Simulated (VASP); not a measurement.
Computed with LDA (Ceperley-Alder, Perdew-Zunger), VASP's LDA PAW potentials (set 64) (plane waves; VASP 6.6.1).

Input for VASP

**KPOINTS**
```
k-points along high-symmetry lines
8
Line-mode
Reciprocal
  0.000000   0.000000   0.000000 ! GAMMA
 -0.500000   0.500000   0.000000 ! Y

 -0.500000   0.500000   0.000000 ! Y
 -0.333118   0.666882   0.000000 ! C_0

  0.333118   0.333118   0.000000 ! SIGMA_0
  0.000000   0.000000   0.000000 ! GAMMA

  0.000000   0.000000   0.000000 ! GAMMA
  0.000000   0.000000   0.500000 ! Z

  0.000000   0.000000   0.500000 ! Z
  0.333118   0.333118   0.500000 ! A_0

 -0.333118   0.666882   0.500000 ! E_0
 -0.500000   0.500000   0.500000 ! T

 -0.500000   0.500000   0.500000 ! T
 -0.500000   0.500000   0.000000 ! Y

  0.000000   0.000000   0.000000 ! GAMMA
  0.000000   0.500000   0.000000 ! S

  0.000000   0.500000   0.000000 ! S
  0.000000   0.500000   0.500000 ! R

  0.000000   0.500000   0.500000 ! R
  0.000000   0.000000   0.500000 ! Z

  0.000000   0.000000   0.500000 ! Z
 -0.500000   0.500000   0.500000 ! T
```

### POSCAR
```
C
1
    1.2245294726    -2.1189122068     0.0000000000
    1.2245294726     2.1189122068     0.0000000000
    0.0000000000     0.0000000000     6.6091341069
C
4
Direct
  0.5832855360   0.4167144640   0.7547846921
  0.4167144640   0.5832855360   0.2452153079
  0.9167144640   0.0832855360   0.7547846921
  0.0832855360   0.9167144640   0.2452153079
```

INCAR:
```
SYSTEM = C
PREC = Accurate
ENCUT = 520
EDIFF = 1E-7
NELM = 100
ALGO = Normal
LREAL = .FALSE.
LASPH = .TRUE.
ISMEAR = 0
SIGMA = 0.05
LWAVE = .FALSE.
LCHARG = .FALSE.
LORBIT = 11
ICHARG = 11
```

POTCAR, in this order: C (LDA.64 set). Program: vasp_std. Read from the step before: CHGCAR.

Output of the run:

File OSZICAR:
```
       N       E                     dE             d eps       ncg     rms          rms(c)
DAV:   1     0.430310319466E+02    0.43031E+02   -0.80849E+03  2112   0.121E+03
DAV:   2    -0.332497720717E+02   -0.76281E+02   -0.69213E+02  2912   0.214E+02
DAV:   3    -0.368453308646E+02   -0.35956E+01   -0.35563E+01  2704   0.462E+01
DAV:   4    -0.368914600553E+02   -0.46129E-01   -0.46079E-01  2528   0.578E+00
DAV:   5    -0.368926607725E+02   -0.12007E-02   -0.12002E-02  2648   0.809E-01
DAV:   6    -0.368927063852E+02   -0.45613E-04   -0.45608E-04  2620   0.138E-01
DAV:   7    -0.368927080193E+02   -0.16341E-05   -0.16340E-05  2696   0.225E-02
DAV:   8    -0.368927080679E+02   -0.48572E-07   -0.48704E-07  2156   0.382E-03
   1 F= -.36892708E+02 E0= -.36892240E+02  d E =-.935786E-03
```

**OUTCAR**
```
 val. band max:        4.8327335877   @ k =  -0.3331   0.6669   0.5000

 cond. band min:       4.9009604926   @ k =  -0.3331   0.6669   0.5000



 k-point     1 :       0.0000    0.0000    0.0000
  band No.  band energies     occupation
      1     -14.7990      2.00000
      2     -14.4383      2.00000
      3      -3.9778      2.00000
      4      -1.7634      2.00000
      5       1.8049      2.00000
      6       1.8343      2.00000
      7       1.8476      2.00000
      8       1.8483      2.00000
      9       8.7584      0.00000
     10      13.2126      0.00000
     11      13.2490      0.00000
     12      13.3129      0.00000

 k-point     2 :      -0.0714    0.0714    0.0000
  band No.  band energies     occupation
      1     -14.6763      2.00000
      2     -14.3182      2.00000
      3      -3.8270      2.00000
      4      -1.6223      2.00000
      5       1.3521      2.00000
      6       1.3788      2.00000
      7       1.5444      2.00000
      8       1.5898      2.00000
      9       8.9062      0.00000
     10      13.3222      0.00000
     11      13.3280      0.00000
     12      13.7942      0.00000

 k-point     3 :      -0.1429    0.1429    0.0000
  band No.  band energies     occupation
      1     -14.3086      2.00000
      2     -13.9585      2.00000
      3      -3.3767      2.00000
      4      -1.2022      2.00000
      5       0.0844      2.00000
      6       0.1416      2.00000
      7       0.8999      2.00000
      8       0.9509      2.00000
      9       9.3513      0.00000
     10      13.2784      0.00000
     11      13.4166      0.00000
     12      14.8403      0.00000

 k-point     4 :      -0.2143    0.2143    0.0000
  band No.  band energies     occupation
      1     -13.6992      2.00000
      2     -13.3621      2.00000
      3      -2.6353      2.00000
      4      -1.6293      2.00000
      5      -1.5351      2.00000
      6      -0.5138      2.00000
      7       0.1221      2.00000
...
```

The density is held fixed in this step, so its total energy and stress have no physical meaning. The band edges printed are only those at the k-points of this path. Their small difference isn't a band gap: this carbon, made of flat graphite-like layers, comes out as metallic.

The structure comes from a computed database's C entry (Cmme); how it stands against other phases isn't given here. It was relaxed first, which changed the volume by -6 %.
